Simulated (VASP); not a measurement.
Write the native input for VASP 6.6.1 that does the following.

| Quantity | Value |
| --- | --- |
| Task | single point |
| Functional | PBE |
| Potentials or basis | VASP PAW PBE potentials, release 64 (K_sv, Li_sv, Al, F) |
| Cutoff | 520 eV |
| k mesh | 3 × 3 × 4 |
| Occupations | gaussian, width 0.1 eV |
| Spin | no spin polarisation |
| Dipole correction | no |
| Further INCAR settings | ALGO = Normal; EDIFF = 1e-07; NBANDS = 40 |

The structure of K2LiAlF5 (a cell with a defect) lies in POSCAR:

```
K2LiAlF5
1.0
   -0.0852390000      4.0326030000      3.9425610000
    3.8179240000      0.0059520000      3.8513700000
    3.7103230000      3.8338110000      0.1135540000
K Li Al F
2 1 1 5
Direct
    0.2560955967      0.2280052515      0.2156762661
    0.7311033725      0.7622303026      0.7287056018
    0.5371439121      0.4327679282      0.5640747585
    0.9385182747      0.0373799982      1.0357649097
    0.7699628956      0.2800901757      0.2509503521
    0.3110100988      0.7864064096      0.6776833943
    0.7625071651      0.2889843671      0.7743123705
    0.2357707624      0.2415089025      0.7421160446
    0.7944472053      0.7410021122      0.2039569431
```

The cell was built by a generator and needn't be a form met in nature.

One way to write it, as run:

INCAR

```
SYSTEM = K2LiAlF5
  ALGO = Normal
  EDIFF = 1E-7
  ENCUT = 520
  GGA = PE
  ISIF = 2
  ISMEAR = 0
  LASPH = .TRUE.
  LCHARG = .TRUE.
  LELF = .TRUE.
  LREAL = .FALSE.
  LVHAR = .TRUE.
  LWAVE = .FALSE.
  NBANDS = 40
  NELM = 100
  PREC = Accurate
  SIGMA = 0.1
```

KPOINTS

```
k-points
0
G
  3 3 4
  0 0 0
```

Potentials or basis: VASP PAW PBE potentials, release 64 (K_sv, Li_sv, Al, F).

The run is started by

```sh
$ cat potpaw_PBE.64/K_sv/POTCAR potpaw_PBE.64/Li_sv/POTCAR potpaw_PBE.64/Al/POTCAR potpaw_PBE.64/F/POTCAR > POTCAR
$ mpirun -np 1 vasp_std > vasp.out
```

It gave:

- Largest force: 3.572 eV/Å
- Band gap on the k mesh: none (metal or under the smearing width)

Caveat: the k mesh is coarse (spacing up to 0.47 Å⁻¹), so the values aren't converged; an odd number of electrons without spin polarisation forces a metal; a magnetic or distorted state may lie lower.

Wall time 87 s on 1 thread of Intel(R) Xeon(R) Platinum 8488C (Sapphire Rapids) (shared host), peak memory 0.28 GiB.
